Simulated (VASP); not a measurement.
# K3Ba (Pm-3m) in VASP: single point with r2SCAN

Aim: the single point of K3Ba with r2SCAN.

Program: VASP 6.6.1. These are calculated values, not measurements. Logs are shortened: lines on timing, memory, paths and dates and some standing lists are left out, and cuts for length are marked.

### Step 1. The cell of the first run

Symmetry: Pm-3m, No. 221, cubic system. Conventional cell: a = 6.659 Å, b = 6.659 Å, c = 6.659 Å, α = 90.00°, β = 90.00°, γ = 90.00°.

### Step 2. Single point, r2SCAN

The input, POSCAR:

```
K3Ba
1.0
    6.6592033226      0.0000000000      0.0000000000
    0.0000000000      6.6592033226      0.0000000000
    0.0000000000      0.0000000000      6.6592033226
Ba K
1 3
Direct
    0.0000000000      0.0000000000      0.0000000000
    0.0000000000      0.5000000000      0.5000000000
    0.5000000000      0.0000000000      0.5000000000
    0.5000000000      0.5000000000      0.0000000000
```

The input, INCAR.step1:

```
PREC = Accurate
ENCUT = 550
ISMEAR = -1
SIGMA = 0.1
LREAL = False
LASPH = True
NELM = 120
NBANDS = 26
GGA = PE
ALGO = Normal
EDIFF = 1E-5
LWAVE = True
LCHARG = False
GGA_COMPAT = False
```

The input, INCAR.step2:

```
PREC = Accurate
ENCUT = 550
EDIFF = 1E-6
ISMEAR = -1
SIGMA = 0.1
LREAL = False
LASPH = True
NELM = 120
ALGO = Normal
ISIF = 2
LWAVE = False
LCHARG = False
METAGGA = R2SCAN
LMIXTAU = True
NBANDS = 26
ISTART = 1
GGA_COMPAT = False
```

The input, KPOINTS:

```
Automatic mesh
0
Gamma
  3 3 3
```

Potentials or basis: VASP PAW PBE potentials, release 64 (Ba_sv, K_sv).

The run is started by

```console
cat potpaw_PBE.64/Ba_sv/POTCAR potpaw_PBE.64/K_sv/POTCAR > POTCAR
cp INCAR.step1 INCAR
mpirun -np 1 vasp_std > vasp.out
cp INCAR.step2 INCAR
mpirun -np 1 vasp_std > vasp.out
```

OUTCAR:

```text
PREC = Accurate
   ENCUT = 550
   EDIFF = 1E-6
   ISMEAR = -1
   LREAL = False
   LASPH = True
   NELM = 120
   ISIF = 2
   METAGGA = R2SCAN
   ISTART = 1

 ion  position               nearest neighbor table
   1  0.000  0.000  0.000-
   2  0.000  0.500  0.500-
   3  0.500  0.000  0.500-
   4  0.500  0.500  0.000-

  LATTYP: Found a simple cubic cell.
 ALAT       =     6.6592033226

  Lattice vectors:

 A1 = (   6.6592033226,   0.0000000000,   0.0000000000)
 A2 = (   0.0000000000,   6.6592033226,   0.0000000000)
 A3 = (   0.0000000000,   0.0000000000,   6.6592033226)

Analysis of symmetry for initial positions (statically):
=====================================================================
 Subroutine PRICEL returns:
 Original cell was already a primitive cell.

 Routine SETGRP: Setting up the symmetry group for a
 simple cubic supercell.

 Subroutine GETGRP returns: Found 48 space group operations
 (whereof 48 operations were pure point group operations)
 out of a pool of 48 trial point group operations.

The static configuration has the point symmetry O_h .

Analysis of symmetry for dynamics (positions and initial velocities):
=====================================================================
 Subroutine PRICEL returns:
 Original cell was already a primitive cell.

 Routine SETGRP: Setting up the symmetry group for a
 simple cubic supercell.

 Subroutine GETGRP returns: Found 48 space group operations
 (whereof 48 operations were pure point group operations)
 out of a pool of 48 trial point group operations.

The dynamic configuration has the point symmetry O_h .

 Subroutine INISYM returns: Found 48 space group operations
 (whereof 48 operations are pure point group operations),
 and found     1 'primitive' translations

----------------------------------------------------------------------------------------

                                     Primitive cell

  volume of cell :     295.3023

  direct lattice vectors                    reciprocal lattice vectors
     6.659203323  0.000000000  0.000000000     0.150168113  0.000000000  0.000000000
     0.000000000  6.659203323  0.000000000     0.000000000  0.150168113  0.000000000
     0.000000000  0.000000000  6.659203323     0.000000000  0.000000000  0.150168113

  length of vectors
     6.659203323  6.659203323  6.659203323     0.150168113  0.150168113  0.150168113

  position of ions in fractional coordinates (direct lattice)
     0.000000000  0.000000000  0.000000000
     0.000000000  0.500000000  0.500000000
     0.500000000  0.000000000  0.500000000
     0.500000000  0.500000000  0.000000000

  ion indices of the primitive-cell ions
   primitive index   ion index
                 1           1
                 2           2
                 3           3
                 4           4

----------------------------------------------------------------------------------------

 KPOINTS: Automatic mesh

Automatic generation of k-mesh.
 Grid dimensions read from file:
 generate k-points for:    3    3    3

 Generating k-lattice:

  Cartesian coordinates                     Fractional coordinates (reciprocal lattice)
     0.050056038  0.000000000  0.000000000     0.333333333  0.000000000  0.000000000
     0.000000000  0.050056038  0.000000000     0.000000000  0.333333333  0.000000000
     0.000000000  0.000000000  0.050056038     0.000000000  0.000000000  0.333333333

  Length of vectors
     0.050056038  0.050056038  0.050056038

  Shift w.r.t. Gamma in fractional coordinates (k-lattice)
     0.000000000  0.000000000  0.000000000

 Subroutine IBZKPT returns following result:
 ===========================================

 Found      4 irreducible k-points:

 Following reciprocal coordinates:
            Coordinates               Weight
  0.000000  0.000000  0.000000      1.000000
  0.333333  0.000000  0.000000      6.000000
  0.333333  0.333333  0.000000     12.000000
  0.333333  0.333333  0.333333      8.000000
   k-points           NKPTS =      4   k-points in BZ     NKDIM =      4   number of bands    NBANDS=     26
   number of dos      NEDOS =    301   number of ions     NIONS =      4
   total plane-waves  NPLWV = 157464
   dimension x,y,z NGX =    54 NGY =   54 NGZ =   54
   dimension x,y,z NGXF=   108 NGYF=  108 NGZF=  108
   ions per type =               1   3
   NGX,Y,Z   is equivalent  to a cutoff of  13.48, 13.48, 13.48 a.u.
   NGXF,Y,Z  is equivalent  to a cutoff of  26.96, 26.96, 26.96 a.u.
 SYSTEM =  unknown system
   PREC   = accura    normal or accurate (medium, high low for compatibility)
   ISTART =      1    job   : 0-new  1-cont  2-samecut
   ICHARG =      0    charge: 1-file 2-atom 10-const
   ISPIN  =      1    spin polarized calculation?
   LNONCOLLINEAR =      F non collinear calculations
   LSORBIT =      F    spin-orbit coupling
   LASPH  =      T    aspherical Exc in radial PAW
   ENCUT  =  550.0 eV  40.42 Ry    6.36 a.u.  12.73 12.73 12.73*2*pi/ulx,y,z
   NELM   =    120;   NELMIN=  2; NELMDL=  0     # of ELM steps
   EDIFF  = 0.1E-05   stopping-criterion for ELM
   LREAL  =      F    real-space projection
   EDIFFG = 0.1E-04   stopping-criterion for IOM
   NSW    =      0    number of steps for IOM
   IBRION =     -1    ionic relax: 0-MD 1-quasi-New 2-CG
   NFREE  =      0    steps in history (QN), initial steepest desc. (CG)
   ISIF   =      2    stress and relaxation
   ISYM   =      2    0-nonsym 1-usesym 2-fastsym
   POTIM  = 0.5000    time-step for ionic-motion
   TEBEG  =    0.0;   TEEND  =   0.0 temperature during run
   PSTRESS=    0.0 pullay stress
   NELECT =      37.0000    total number of electrons
   NUPDOWN=      -1.0000    fix difference up-down
   EMIN   =  10.00;   EMAX   =-10.00  energy-range for DOS
   EFERMI =   0.00;   METHOD = LEGACY
   ISMEAR =    -1;   SIGMA  =   0.10  broadening in eV -4-tet -1-fermi 0-gaus
   EFERMI_NEDOS =   21; number of points for ismear=-14 and -15
   IALGO  =     38    algorithm
   IMIX   =      4    mixing-type and parameters
     AMIX     =   0.40;   BMIX     =  1.00
     AMIX_MAG =   1.60;   BMIX_MAG =  1.00
  volume/ion in A,a.u.               =      73.83       498.20
  Fermi-wavevector in a.u.,A,eV,Ry     =   0.819193  1.548051  9.130569  0.671078
  Thomas-Fermi vector in A             =   1.929955
   LORBIT       =      0    0 simple, 1 ext, 2 COOP (PROOUT), +10 PAW based schemes
   METAGGA = R2SCAN    functional components
   LHFCALC =     F    Hartree Fock is set to
   AEXX    =    0.0000 exact exchange contribution
   IVDW    =     0    specifies the selected vdW correction
   LEPSILON=     F    determine dielectric tensor
   LRPA    =     F    only Hartree local field effects (RPA)
 non-spin polarized calculation
  energy-cutoff  :      550.00
  volume of cell :      295.30
 maximum number of plane-waves:      8709
 NGX is ok and might be reduce to    54
   NGX = 25   NGY = 25   NGZ = 25

 number of electron      37.0000000 magnetization

 Free energy of the ion-electron system (eV)
  ---------------------------------------------------
  ext. energy  EPLUGINS =         0.00000000
  ---------------------------------------------------
  free energy    TOTEN  =       -44.03834150 eV

  energy without entropy =      -43.85128876  energy(sigma->0) =      -43.94481513

 E-fermi :   0.1644     XC(G=0):  -6.2969

 val. band max:       -0.0400480274   @ k =   0.3333   0.3333   0.0000
 cond. band min:       0.1713747823   @ k =   0.3333   0.3333   0.3333
 fundamental gap:      0.2114228097
 Fermi energy:         0.1644223932

 k-point     1 :       0.0000    0.0000    0.0000
  band No.  band energies     occupation
      1     -33.0964      2.00000
      2     -33.0924      2.00000
      3     -33.0924      2.00000
      4     -30.8225      2.00000
      5     -15.8356      2.00000
      6     -15.8356      2.00000
[... 18 lines left out ...]
     25       1.6663      0.00000
     26       1.6663      0.00000

 k-point     2 :       0.3333    0.0000    0.0000
  band No.  band energies     occupation
      1     -33.0955      2.00000
      2     -33.0932      2.00000
      3     -33.0924      2.00000
      4     -30.8224      2.00000
      5     -15.8274      2.00000
      6     -15.8274      2.00000
[... 18 lines left out ...]
     25       2.0031      0.00000
     26       2.3073      0.00000

 k-point     3 :       0.3333    0.3333    0.0000
  band No.  band energies     occupation
      1     -33.0948      2.00000
      2     -33.0934      2.00000
      3     -33.0929      2.00000
      4     -30.8224      2.00000
      5     -15.8305      2.00000
      6     -15.8197      2.00000
[... 18 lines left out ...]
     25       2.2016      0.00000
     26       2.3983      0.00000

 k-point     4 :       0.3333    0.3333    0.3333
  band No.  band energies     occupation
      1     -33.0944      2.00000
      2     -33.0934      2.00000
      3     -33.0934      2.00000
      4     -30.8224      2.00000
      5     -15.8427      2.00000
      6     -15.8247      2.00000
[... 18 lines left out ...]
     25       2.1470      0.00000
     26       2.1470      0.00000

------------------------ aborting loop because EDIFF is reached ----------------------------------------

  FORCE on cell =-STRESS in cart. coord.  units (eV):
  Direction    XX          YY          ZZ          XY          YZ          ZX
  --------------------------------------------------------------------------------------
  -------------------------------------------------------------------------------------
  Total        0.1881359      0.1881359      0.1881359      0.0000000     -0.0000000      0.0000000
  in kB        1.0207405      1.0207405      1.0207405      0.0000000     -0.0000000      0.0000000
  external PRESSURE =       1.0207405 kB  Pullay stress =       0.0000000 kB

 VOLUME and BASIS-vectors are now :
 -----------------------------------------------------------------------------
  energy-cutoff  :      550.00
  volume of cell :      295.30
      direct lattice vectors                 reciprocal lattice vectors
     6.659203323  0.000000000  0.000000000     0.150168113  0.000000000  0.000000000
     0.000000000  6.659203323  0.000000000     0.000000000  0.150168113  0.000000000
     0.000000000  0.000000000  6.659203323     0.000000000  0.000000000  0.150168113

 POSITION                                       TOTAL-FORCE (eV/Angst)
 -----------------------------------------------------------------------------------
      0.00000      0.00000      0.00000         0.000000      0.000000      0.000000
      0.00000      3.32960      3.32960         0.000000      0.000000      0.000000
      3.32960      0.00000      3.32960         0.000000      0.000000      0.000000
      3.32960      3.32960      0.00000         0.000000      0.000000      0.000000
 -----------------------------------------------------------------------------------
    total drift:                                0.000000      0.000000      0.000000

  FREE ENERGIE OF THE ION-ELECTRON SYSTEM (eV)
  ---------------------------------------------------
  free  energy   TOTEN  =       -44.0383414992 eV

  energy  without entropy=      -43.8512887624  energy(sigma->0) =      -43.94481513
```

Run time: 3.1 min. Hardware: 1 thread of Intel Xeon (Emerald Rapids), shared host; peak memory 0.42 GiB.

Results:

- Free energy: -44.0383 eV
- Pressure: 0.1 GPa
- Band gap on the k mesh: zero (an odd number of electrons rules out a gap without spin polarisation)

Levels at points of the mesh, in eV from the Fermi level:
| k point | band 13 | band 14 | band 15 | band 16 | band 17 | band 18 | band 19 | band 20 | band 21 | band 22 |
| --- | --- | --- | --- | --- | --- | --- | --- | --- | --- | --- |
| (0.00, 0.00, 0.00) | -15.95 | -15.67 | -15.67 | -15.67 | -2.40 | 0.12 | 0.12 | 1.16 | 1.22 | 1.22 |

Caveat: the PAW data sets were made with another functional, which shifts forces and pressure a little; spin-orbit coupling is left out, which moves the levels of the heavy elements.

The gap in the log of VASP goes by the Fermi energy; the results here count the filled bands.